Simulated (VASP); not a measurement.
# A VASP study of ZnCdTeO (TPSS + D3): structure first, properties next, part 2 of 6

What structure does ZnCdTeO take at this level, and what are its properties? The cell is invented: it takes the structure of a Materials Project entry for ZnCdSeS (space group 156 there), with some of its atoms replaced by other elements, volume scaled by an estimate. It may not be a known or stable phase. Left out of this account: 1 further run (core levels: core levels are not valid at this level).

VASP 6.6.1; TPSS with D3; plane waves and PAW (Te, Cd, Zn, O); invented cell.

Still holding for the runs below: The k-mesh is coarse for a metal.

So far. Step 2 (Relaxing cell and atoms (TPSS + D3)): It ends with a largest force of 0.004 eV/Å and a pressure of 0.01 GPa.

## Step 3: Second relaxation

A relaxation keeps the plane waves of the cell it began with, so it is repeated from the new cell, on a basis made for it.

INCAR reads:

```
SYSTEM = ZnCdTeO
PREC = Accurate
ENCUT = 520
EDIFF = 1E-06
NELM = 100
ISMEAR = -1
SIGMA = 0.05
LREAL = .FALSE.
ALGO = Normal
METAGGA = TPSS
IVDW = 11
LASPH = .TRUE.
NBANDS = 24
LORBIT = 11
LWAVE = .FALSE.
LCHARG = .FALSE.
KPAR = 2
IBRION = 2
NSW = 60
ISIF = 3
EDIFFG = -0.01
```

POSCAR reads:

```
ZnCdTeO
1.0
    3.9373407295      0.0000000095      0.0000000000
   -1.9686708543      3.4098371548      0.0000000000
    0.0000000000      0.0000000000      6.4135239461
Te Cd Zn O
1 1 1 1
Direct
    0.0000000000      0.0000000000      0.8798838938
    0.0000000000      0.0000000000      0.4442127652
    0.3333333300      0.6666666700      0.0624524523
    0.3333333300      0.6666666700      0.3654508887
```

KPOINTS reads:

```
Automatic mesh
0
Gamma
8 8 4
0 0 0
```

The projector-augmented-wave data sets are Te, Cd, Zn and O (PBE family, release 64).

Launch:

```sh
> mpirun -np 2 vasp_std
```

The program printed:

```text
[banner, memory and clock lines left out]
running    2 mpi-ranks, on    1 nodes
 distrk:  each k-point on    1 cores,    2 groups
 distr:  one band on    1 cores,    1 groups

 POSCAR found type information on POSCAR TeCdZnO
 POSCAR found :  4 types and       4 ions
 [... a notice as in an earlier step ...]

 LDA part: xc-table for (None), standard interpolation
 POSCAR, INCAR and KPOINTS ok, starting setup
 FFT: planning ... GRIDC
 FFT: planning ... GRID_SOFT
 FFT: planning ... GRID
 WAVECAR not read
 entering main loop
       N       E                     dE             d eps       ncg     rms          rms(c)
DAV:   1     0.244205611610E+03    0.24421E+03   -0.17204E+04  1680   0.161E+03
DAV:   2    -0.106050141744E+02   -0.25481E+03   -0.24578E+03  1768   0.391E+02
DAV:   3    -0.310981077696E+02   -0.20493E+02   -0.20276E+02  2128   0.114E+02
DAV:   4    -0.314346974647E+02   -0.33659E+00   -0.33642E+00  1832   0.149E+01
DAV:   5    -0.314391572961E+02   -0.44598E-02   -0.44596E-02  2240   0.161E+00    0.115E+01
DAV:   6    -0.413198361312E+02   -0.98807E+01   -0.71893E+01  1688   0.869E+01    0.120E+01
DAV:   7    -0.395670002047E+02    0.17528E+01   -0.16106E+00  2184   0.173E+01    0.888E+00
DAV:   8    -0.391095476526E+02    0.45745E+00   -0.86931E+00  1952   0.247E+01    0.502E+00
DAV:   9    -0.388975361451E+02    0.21201E+00   -0.21917E+00  2248   0.126E+01    0.136E+00
DAV:  10    -0.389752004961E+02   -0.77664E-01   -0.33631E-01  2280   0.569E+00    0.183E+00
DAV:  11    -0.389178085299E+02    0.57392E-01   -0.12251E-01  2336   0.303E+00    0.679E-01
DAV:  12    -0.389209773594E+02   -0.31688E-02   -0.80679E-02  1680   0.182E+00    0.327E-01
DAV:  13    -0.389202639244E+02    0.71343E-03   -0.35251E-03  2064   0.608E-01    0.218E-01
DAV:  14    -0.389199316116E+02    0.33231E-03   -0.13373E-03  1760   0.230E-01    0.937E-02
DAV:  15    -0.389199639391E+02   -0.32327E-04   -0.30574E-04  1832   0.103E-01    0.236E-02
DAV:  16    -0.389199693715E+02   -0.54324E-05   -0.34002E-05  2080   0.396E-02    0.114E-02
DAV:  17    -0.389199754380E+02   -0.60665E-05   -0.16487E-05  1760   0.256E-02    0.645E-03
DAV:  18    -0.389199766522E+02   -0.12142E-05   -0.27076E-06  1640   0.110E-02    0.308E-03
DAV:  19    -0.389199766466E+02    0.56239E-08   -0.15817E-06  1464   0.890E-03
   1 F= -.40300412E+02 E0= -.40298732E+02  d E =-.403004E+02
 curvature:   0.00 expect dE= 0.000E+00 dE for cont linesearch  0.000E+00
 trial: gam= 0.00000 g(F)=  0.389E-05 g(S)=  0.239E-04 ort = 0.000E+00 (trialstep = 0.100E+01)
 search vector abs. value=  0.278E-04
 reached required accuracy - stopping structural energy minimisation
```

Elapsed: 82 s, on 2 MPI ranks of Intel Xeon 6975P-C (Granite Rapids), shared host; peak memory 0.52 GiB; 2.7 min of CPU time.

OUTCAR, selected parts (step 3):

```text
  LATTYP: Found a hexagonal cell.
 ALAT       =     3.9373407295
 C/A-ratio  =     1.6288973667

The static configuration has the point symmetry C_3v.

 Found     35 irreducible k-points:

   dimension x,y,z NGX =    30 NGY =   30 NGZ =   48
   dimension x,y,z NGXF=    60 NGYF=   60 NGZF=   96

   ENCUT  =  520.0 eV  38.22 Ry    6.18 a.u.   7.32  7.32 11.92*2*pi/ulx,y,z

   NELECT =      36.0000    total number of electrons

 E-fermi :   3.3183

 k-point     1 :       0.0000    0.0000    0.0000
  band No.  band energies     occupation
    ...
     13      -2.5851      2.00000
     14       0.7614      2.00000
     15       0.7614      2.00000
     16       1.5593      2.00000
     17       2.0396      2.00000
     18       3.4302      0.19259
     19       3.4302      0.19258
     20       6.8455      0.00000
     21       9.0424      0.00000
     22       9.0424      0.00000
    ...

 k-point     2 :       0.1250   -0.0000    0.0000
  band No.  band energies     occupation
    ...
     15       0.6344      2.00000
     16       1.5028      2.00000
     17       2.0857      2.00000
     18       2.8549      1.99981
     19       3.1742      1.89371
     20       7.4834      0.00000
     21       8.7400      0.00000
     22       9.4719      0.00000
     23      10.2862      0.00000
     24      10.9541      0.00000

 Edisp (eV)   -1.38044

  Total      -0.01687    -0.01687    -0.03757     0.00000     0.00000     0.00000
  in kB      -0.31398    -0.31398    -0.69910     0.00000     0.00000     0.00000
  external pressure =       -0.44 kB  Pullay stress =        0.00 kB

  energy-cutoff  :      520.00
  volume of cell :       86.11
      direct lattice vectors                 reciprocal lattice vectors
     3.937340729  0.000000010  0.000000000     0.253978527  0.146634605  0.000000000
    -1.968670854  3.409837155  0.000000000    -0.000000001  0.293269137  0.000000000
     0.000000000  0.000000000  6.413523946     0.000000000  0.000000000  0.155920522

 POSITION                                       TOTAL-FORCE (eV/Angst)
 -----------------------------------------------------------------------------------
      0.00000      0.00000      5.64316         0.000000     -0.000000      0.005448
      0.00000      0.00000      2.84897         0.000000     -0.000000     -0.001351
     -0.00000      2.27322      0.40054         0.000000     -0.000000     -0.006565
     -0.00000      2.27322      2.34383        -0.000000      0.000000      0.002468
 -----------------------------------------------------------------------------------
    total drift:                                0.000010     -0.000019     -0.001142

  FREE ENERGIE OF THE ION-ELECTRON SYSTEM (eV)
  ---------------------------------------------------
  free  energy   TOTEN  =       -40.3004119578 eV

  energy  without entropy=      -40.2970515035  energy(sigma->0) =      -40.29873173

 total charge
# of ion       s       p       d       tot
------------------------------------------
    1        1.342   2.123   0.034   3.499
    2        0.365   0.226   9.575  10.166
    3        0.548   0.523   9.838  10.909
    4        1.548   3.338   0.000   4.886
--------------------------------------------------
tot          3.803   6.210  19.446  29.460

[... 3 parts as in an earlier step ...]

[... 7 further parts left out ...]
```

CONTCAR:

```
ZnCdTeO
   1.00000000000000
     3.9373407294999998    0.0000000095000000    0.0000000000000000
    -1.9686708543000000    3.4098371547999999    0.0000000000000000
     0.0000000000000000    0.0000000000000000    6.4135239460999998
  Te              Cd              Zn              O
     1     1     1     1
Direct
     0.0000000000000000    0.0000000000000000    0.8798838937999989
     0.0000000000000000    0.0000000000000000    0.4442127651999996
     0.3333333300000021    0.6666666699999979    0.0624524523000005
     0.3333333300000021    0.6666666699999979    0.3654508887000034
```

Little changed from the start: no atom moved by 0.005 Å and no cell edge by 0.1 %.

This step gave:

```
pressure                        : -0.04424 GPa
SCF cycles over all ionic steps : 19
```

It ends with a largest force of 0.007 eV/Å and a pressure of -0.04 GPa. The volume moved by under 0.01 %: the run met its threshold at the first step.

## Step 4: Single point with fields (TPSS + D3)

The relaxed cell gets a fresh self-consistent run, on a basis set for its own volume, to fix the density and to check the remaining stress.

Changes to INCAR since step 3:

```diff
@@ -15,7 +15,5 @@
 LWAVE = .FALSE.
-LCHARG = .FALSE.
-KPAR = 2
-IBRION = 2
-NSW = 60
-ISIF = 3
-EDIFFG = -0.01
+LCHARG = .TRUE.
+ISIF = 2
+LELF = .TRUE.
+LVHAR = .TRUE.
```

POSCAR is that of step 3.

KPOINTS is that of step 3.

Launch:

```sh
> mpirun -np 2 vasp_std
```

The program printed:

```text
[banner, memory and clock lines left out]
running    2 mpi-ranks, on    1 nodes
 distrk:  each k-point on    2 cores,    1 groups
 distr:  one band on    1 cores,    2 groups

 POSCAR found type information on POSCAR TeCdZnO
 POSCAR found :  4 types and       4 ions
 [... a notice as in an earlier step ...]

 LDA part: xc-table for (None), standard interpolation
 POSCAR, INCAR and KPOINTS ok, starting setup
 FFT: planning ... GRIDC
 FFT: planning ... GRID_SOFT
 FFT: planning ... GRID
 WAVECAR not read
 entering main loop
       N       E                     dE             d eps       ncg     rms          rms(c)
[... 1 cycle as in an earlier step ...]
DAV:   2    -0.106050141746E+02   -0.25481E+03   -0.24578E+03  1768   0.391E+02
DAV:   3    -0.310981077698E+02   -0.20493E+02   -0.20276E+02  2128   0.114E+02
DAV:   4    -0.314346974650E+02   -0.33659E+00   -0.33642E+00  1832   0.149E+01
DAV:   5    -0.314391572962E+02   -0.44598E-02   -0.44596E-02  2240   0.161E+00    0.115E+01
DAV:   6    -0.413198361314E+02   -0.98807E+01   -0.71893E+01  1688   0.869E+01    0.120E+01
DAV:   7    -0.395670002048E+02    0.17528E+01   -0.16106E+00  2184   0.173E+01    0.888E+00
DAV:   8    -0.391095476528E+02    0.45745E+00   -0.86931E+00  1952   0.247E+01    0.502E+00
DAV:   9    -0.388975361452E+02    0.21201E+00   -0.21917E+00  2248   0.126E+01    0.136E+00
DAV:  10    -0.389752004968E+02   -0.77664E-01   -0.33631E-01  2280   0.569E+00    0.183E+00
[... 1 cycle as in an earlier step ...]
DAV:  12    -0.389209773597E+02   -0.31688E-02   -0.80679E-02  1680   0.182E+00    0.327E-01
DAV:  13    -0.389202639246E+02    0.71344E-03   -0.35251E-03  2064   0.608E-01    0.218E-01
DAV:  14    -0.389199316119E+02    0.33231E-03   -0.13373E-03  1760   0.230E-01    0.937E-02
DAV:  15    -0.389199639392E+02   -0.32327E-04   -0.30574E-04  1832   0.103E-01    0.236E-02
DAV:  16    -0.389199693718E+02   -0.54326E-05   -0.34002E-05  2080   0.396E-02    0.114E-02
DAV:  17    -0.389199754381E+02   -0.60663E-05   -0.16487E-05  1760   0.256E-02    0.645E-03
DAV:  18    -0.389199766524E+02   -0.12143E-05   -0.27076E-06  1640   0.110E-02    0.308E-03
DAV:  19    -0.389199766467E+02    0.57007E-08   -0.15817E-06  1464   0.890E-03
   1 F= -.40300412E+02 E0= -.40298732E+02  d E =-.336045E-02
```

Wall time 81 s (2 MPI ranks); peak memory 0.43 GiB.

OUTCAR, selected parts (step 4):

```text
The static configuration has the point symmetry C_3v.

 Found     35 irreducible k-points:

   NELECT =      36.0000    total number of electrons

 E-fermi :   3.3183

 Edisp (eV)   -1.38044

  Total      -0.01687    -0.01687    -0.03757     0.00000     0.00000    -0.00000
  in kB      -0.31398    -0.31398    -0.69910     0.00000     0.00000    -0.00000
  external pressure =       -0.44 kB  Pullay stress =        0.00 kB

 POSITION                                       TOTAL-FORCE (eV/Angst)
 -----------------------------------------------------------------------------------
      0.00000      0.00000      5.64316        -0.000000     -0.000000      0.005448
      0.00000      0.00000      2.84897        -0.000000      0.000000     -0.001351
     -0.00000      2.27322      0.40054        -0.000000      0.000000     -0.006565
     -0.00000      2.27322      2.34383         0.000000     -0.000000      0.002468
 -----------------------------------------------------------------------------------
    total drift:                                0.000010     -0.000019     -0.001142

  FREE ENERGIE OF THE ION-ELECTRON SYSTEM (eV)
  ---------------------------------------------------
  free  energy   TOTEN  =       -40.3004119580 eV

  energy  without entropy=      -40.2970515037  energy(sigma->0) =      -40.29873173

[... 16 parts as in an earlier step ...]
```

This step gave:

- SCF cycles: 19

Valence electrons inside each PAW sphere by angular momentum. Sphere charges, by row:

```tsv
atom	s (e)	p (e)	d (e)	tot (e)
Te1	1.342	2.123	0.034	3.499
Cd2	0.365	0.226	9.575	10.17
Zn3	0.548	0.523	9.838	10.91
O4	1.548	3.338	0	4.886
```

ELF in the ac plane at fractional y = 0.000, with atoms of Te and Cd within 0.2 Å of it. It is the smooth field of the valence electrons, not physical close to the nuclei.

Values, 22 rows by 14 columns, each cell a mean:
```
0.66 0.72 0.81 0.84 0.75 0.49 0.28 0.22 0.32 0.59 0.79 0.84 0.79 0.70
0.51 0.63 0.79 0.85 0.80 0.57 0.31 0.22 0.36 0.67 0.83 0.84 0.75 0.59
0.47 0.60 0.78 0.84 0.81 0.59 0.29 0.18 0.35 0.69 0.83 0.83 0.73 0.56
0.61 0.70 0.81 0.84 0.79 0.55 0.24 0.13 0.30 0.65 0.81 0.84 0.78 0.67
0.79 0.82 0.84 0.83 0.73 0.45 0.16 0.08 0.22 0.57 0.77 0.84 0.84 0.81
0.85 0.85 0.84 0.79 0.64 0.35 0.11 0.05 0.15 0.46 0.70 0.81 0.85 0.85
0.72 0.71 0.67 0.59 0.43 0.19 0.06 0.03 0.08 0.27 0.48 0.62 0.69 0.71
0.34 0.34 0.34 0.31 0.22 0.10 0.04 0.02 0.05 0.14 0.25 0.32 0.34 0.34
0.22 0.21 0.19 0.16 0.13 0.07 0.03 0.03 0.04 0.08 0.14 0.17 0.20 0.22
0.19 0.23 0.25 0.19 0.13 0.07 0.05 0.05 0.05 0.09 0.15 0.22 0.25 0.22
0.02 0.06 0.21 0.24 0.14 0.10 0.10 0.12 0.10 0.10 0.17 0.25 0.16 0.05
0.00 0.01 0.14 0.24 0.15 0.12 0.18 0.22 0.16 0.11 0.18 0.24 0.08 0.01
0.00 0.02 0.14 0.22 0.13 0.16 0.29 0.35 0.25 0.13 0.16 0.22 0.09 0.01
0.05 0.09 0.21 0.20 0.12 0.19 0.34 0.40 0.30 0.15 0.13 0.22 0.17 0.07
0.24 0.26 0.23 0.14 0.11 0.20 0.31 0.35 0.29 0.16 0.11 0.16 0.25 0.25
0.23 0.21 0.15 0.10 0.10 0.16 0.23 0.26 0.22 0.14 0.09 0.11 0.17 0.22
0.11 0.10 0.08 0.07 0.08 0.11 0.13 0.14 0.12 0.10 0.08 0.07 0.09 0.10
0.09 0.09 0.09 0.09 0.09 0.10 0.11 0.12 0.11 0.10 0.09 0.09 0.09 0.09
0.27 0.27 0.25 0.21 0.17 0.16 0.15 0.15 0.15 0.16 0.18 0.22 0.26 0.27
0.54 0.53 0.50 0.40 0.28 0.20 0.18 0.18 0.18 0.22 0.31 0.44 0.52 0.53
0.72 0.73 0.73 0.65 0.46 0.27 0.20 0.19 0.21 0.32 0.52 0.68 0.73 0.73
0.75 0.77 0.80 0.77 0.62 0.36 0.23 0.20 0.25 0.44 0.68 0.79 0.79 0.76
```
Columns run along a (3.9 Å), rows up along c (6.4 Å). Atoms in or near the plane, at fractional coordinates: Te at (0.00, 0.88), Cd at (0.00, 0.44).

Valence density in the ac plane at fractional y = 0.000, with atoms of Te and Cd within 0.2 Å of it. It is the smooth field of the valence electrons, not physical close to the nuclei.

Ten steps, logarithmic in the rise over the least value, from '_' (-0.4 e/Å³) to '@' (8.9 e/Å³), each cell a mean:
```
====++++==============++++==
::--==++==============++==--
__--==++======--======++==::
--==++++====----======++====
++++++======------======++++
++++======----------====++++
========------------========
========--------------======
++++====--------------====++
##**++====----------====++**
@@%%##++==--------====++##%%
@@@@##++====----======**%%@@
@@@@##++==============**%%@@
%%%%**++==============++##%%
****++==================++**
========----======----======
====----------------------==
----------------------------
====--------======--------==
============================
============================
++++++==================++++
```
Columns run along a (3.9 Å), rows up along c (6.4 Å). Atoms in or near the plane, at fractional coordinates: Te at (0.00, 0.88), Cd at (0.00, 0.44).

Electrostatic potential energy in the ac plane at fractional y = 0.000, with atoms of Te and Cd within 0.2 Å of it. With pseudopotentials it is smooth inside the atoms' cores, unlike the true potential.

Values in eV, 22 rows by 14 columns, each cell a mean:
```
-81 -73 -47 -16  -3   0   1   1   1  -1  -5 -24 -57 -76
-90 -88 -65 -28  -5   0   1   2   1  -1  -9 -39 -76 -89
-90 -90 -71 -33  -6   0   2   3   2  -1 -11 -44 -81 -90
-90 -86 -61 -25  -5   1   3   3   2   0  -8 -35 -72 -88
-66 -57 -32  -9  -1   2   3   3   3   1  -3 -15 -41 -60
-29 -22 -10  -3   1   3   3   4   3   2   0  -4 -14 -24
 -5  -4  -2   0   2   3   4   4   3   3   2   0  -2  -4
 -3  -3  -1   1   2   3   4   4   3   3   2   0  -1  -3
 -9  -8  -5  -1   1   3   3   4   3   2   1  -2  -6  -8
-12 -12 -10  -5   0   2   3   4   3   2  -1  -6 -11 -12
-14 -14 -12  -9  -2   2   3   3   3   1  -4 -10 -13 -14
-14 -14 -13 -10  -4   1   3   4   3   0  -6 -11 -13 -14
-14 -14 -13 -10  -3   1   3   3   3   0  -5 -11 -13 -14
-14 -14 -12  -8  -2   2   3   4   3   1  -3 -10 -13 -14
-12 -11  -9  -4   0   2   3   4   3   2  -1  -5 -10 -12
 -8  -7  -3  -1   2   3   3   3   3   3   1  -1  -5  -7
 -1  -1   0   1   2   3   3   3   3   3   2   1   0  -1
  1   1   2   2   2   2   2   2   2   2   2   2   2   1
  1   1   2   2   2   1   0   0   0   1   2   2   2   1
 -1   0   1   1   1   0  -1  -1  -1   0   1   1   0  -1
-10  -8  -4  -1   0   0  -1  -1  -1   0   0  -2  -5  -9
-41 -33 -15  -5  -1   0  -1  -1  -1   0  -2  -6 -21 -36
```
Columns run along a (3.9 Å; values clipped at the 3rd and 97th percentile), rows up along c (6.4 Å). Atoms in or near the plane, at fractional coordinates: Te at (0.00, 0.88), Cd at (0.00, 0.44).

In this run the pressure is -0.04 GPa, small enough to go on.

[end of part 2 of 6]

[Lines on the potential files, build, host, timing and source positions are cut from VASP's logs without a mark.]

[Logs are printed without paths, hosts, clocks, repeated set-up lines and the standing remarks that a program may print on its own settings, such as how far it seeks lower states.]

[Hosts, paths, dates, database ids (printed as entryN), source tags and the programs' standing remarks are cut or masked in the printed files.]

[A measured line is paired with the nearest computed mode of its activity, which favours agreement.]

[In band tables of VASP the shares of atoms and orbitals are scaled to a sum of 1 inside the atoms' spheres.]
